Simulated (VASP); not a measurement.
Output of a VASP run:

**OSZICAR**
```
       N       E                     dE             d eps       ncg     rms          rms(c)
DAV:   1     0.288977974617E+03    0.28898E+03   -0.17790E+04  6280   0.127E+03
DAV:   2    -0.145229730648E+02   -0.30350E+03   -0.29237E+03  5737   0.374E+02
DAV:   3    -0.317636140907E+02   -0.17241E+02   -0.16801E+02  6878   0.959E+01
DAV:   4    -0.321441135285E+02   -0.38050E+00   -0.37861E+00  6036   0.134E+01
DAV:   5    -0.321492782520E+02   -0.51647E-02   -0.51679E-02  6450   0.185E+00    0.181E+01
DAV:   6    -0.331932712344E+02   -0.10440E+01   -0.46609E+01  6065   0.679E+01    0.225E+01
DAV:   7    -0.290825173136E+02    0.41108E+01   -0.18614E+01  5883   0.480E+01    0.547E+00
DAV:   8    -0.291956987020E+02   -0.11318E+00   -0.12020E+00  5871   0.555E+00    0.303E+00
DAV:   9    -0.291707924342E+02    0.24906E-01   -0.16717E-01  6187   0.366E+00    0.970E-01
DAV:  10    -0.291727967351E+02   -0.20043E-02   -0.21989E-02  5961   0.916E-01    0.444E-01
DAV:  11    -0.291730522240E+02   -0.25549E-03   -0.14653E-03  6432   0.344E-01    0.180E-01
DAV:  12    -0.291731389553E+02   -0.86731E-04   -0.21004E-04  6226   0.120E-01    0.726E-02
DAV:  13    -0.291731233020E+02    0.15653E-04   -0.72773E-05  6600   0.678E-02    0.154E-02
DAV:  14    -0.291731143412E+02    0.89608E-05   -0.62813E-06  5753   0.170E-02    0.106E-02
DAV:  15    -0.291731071514E+02    0.71898E-05   -0.19647E-06  6422   0.942E-03    0.459E-03
DAV:  16    -0.291731035918E+02    0.35596E-05   -0.94977E-07  5649   0.686E-03    0.205E-03
DAV:  17    -0.291731032538E+02    0.33798E-06   -0.14372E-07  3982   0.227E-03    0.121E-03
DAV:  18    -0.291731037074E+02   -0.45362E-06   -0.19339E-08  2909   0.128E-03    0.517E-04
DAV:  19    -0.291731041541E+02   -0.44669E-06   -0.73923E-09  2887   0.676E-04    0.206E-04
DAV:  20    -0.291731042891E+02   -0.13493E-06   -0.24664E-09  2882   0.291E-04    0.727E-05
DAV:  21    -0.291731043289E+02   -0.39819E-07   -0.34532E-10  2881   0.141E-04
   1 F= -.29173104E+02 E0= -.29173104E+02  d E =0.000000E+00  mag=     6.0516
```

### OUTCAR
```
------------------------ aborting loop because EDIFF is reached ----------------------------------------
  FORCE on cell =-STRESS in cart. coord.  units (eV):
  Direction    XX          YY          ZZ          XY          YZ          ZX
  --------------------------------------------------------------------------------------
  Total        0.0259514      0.0259514     -0.3018196      0.0000000     -0.0000000      0.0000000
  in kB        0.5625822      0.5625822     -6.5429431      0.0000000     -0.0000000      0.0000000
  external PRESSURE =      -1.8059262 kB  Pullay stress =       0.0000000 kB
  volume of cell :       73.91
      direct lattice vectors                 reciprocal lattice vectors
     4.196038737  0.000000000  0.000000000     0.238320011  0.137594132  0.000000000
    -2.098019369  3.633875892  0.000000000     0.000000000  0.275188264  0.000000000
     0.000000000  0.000000000  4.847025861     0.000000000  0.000000000  0.206312083
 POSITION                                       TOTAL-FORCE (eV/Angst)
 -----------------------------------------------------------------------------------
     -0.00000      2.42259      4.54398         0.000000      0.000000      0.001586
      2.09802      1.21129      2.12047        -0.000000      0.000000      0.001586
     -0.00000      2.42259      2.12068        -0.000000      0.000000     -0.001586
      2.09802      1.21129      4.54419         0.000000     -0.000000     -0.001586
 -----------------------------------------------------------------------------------
    total drift:                               -0.001502      0.000867     -0.000033
  FREE ENERGIE OF THE ION-ELECTRON SYSTEM (eV)
  ---------------------------------------------------
  free  energy   TOTEN  =       -29.1731043289 eV

  energy  without entropy=      -29.1731043289  energy(sigma->0) =      -29.17310433

 total charge

# of ion       s       p       d       tot
------------------------------------------
    1        0.313   6.252   5.138  11.703
    2        0.313   6.252   5.138  11.703
    3        1.222   1.581   0.062   2.865
    4        1.222   1.581   0.062   2.865
--------------------------------------------------
tot          3.071  15.667  10.399  29.137

 magnetization (x)

# of ion       s       p       d       tot
------------------------------------------
    1        0.052   0.029   2.936   3.018
    2        0.052   0.029   2.936   3.018
    3       -0.002  -0.130   0.011  -0.121
    4       -0.002  -0.130   0.011  -0.121
--------------------------------------------------
tot          0.101  -0.201   5.894   5.795

 Electric field gradients after diagonalization (V/A^2)
 (convention: |V_zz| > |V_xx| > |V_yy|)
----------------------------------------------------------------------
 ion       V_xx      V_yy      V_zz     asymmetry (V_yy - V_xx)/ V_zz
----------------------------------------------------------------------
   1       0.587     0.578    -1.165       0.008
   2       0.587     0.578    -1.165       0.008
   3      -8.351    -8.350    16.701       0.000
   4      -8.351    -8.350    16.701       0.000
```
(Selected blocks of OUTCAR.)

POSCAR:
```
MnAs
1
    4.1960387373     0.0000000000     0.0000000000
   -2.0980193686     3.6338758921     0.0000000000
    0.0000000000     0.0000000000     4.8470258615
Mn As
2 2
Direct
  0.3333330000   0.6666670000   0.9374787904
  0.6666670000   0.3333330000   0.4374787904
  0.3333330000   0.6666670000   0.4375212096
  0.6666670000   0.3333330000   0.9375212096
```

### Question
Reconstruct the remaining input files.

### Answer
This is not unique; one that fits is the input of the run itself, PBEsol GGA, plane waves, VASP's PBE PAW potentials (set 64).

INCAR:
```
ALGO=Normal
EDIFF=1E-7
ENCUT=400
GGA=PS
ISIF=2
ISMEAR=-5
ISPIN=2
LASPH=.True.
LCHARG=.True.
LEFG=.True.
LMAXMIX=4
LORBIT=11
LREAL=.False.
LWAVE=.False.
MAGMOM=3.0 3.0 -0.1 -0.1
NEDOS=601
NELM=100
PREC=Accurate
SYSTEM=MnAs
```

KPOINTS:
```
Automatic mesh
0
Gamma
10 10 7
0 0 0
```

POTCAR, in this order: Mn_pv As (PBE.64 set). Program: vasp_std.

For a metal the tetrahedron method with Blöchl corrections gives inexact stress and forces.

The structure was generated: MnAs was put into the wurtzite type (P6_3mc), which need not be its known phase. It was relaxed first, which changed the volume by -30 %. The relaxed cell has space group P6_3/mmc.
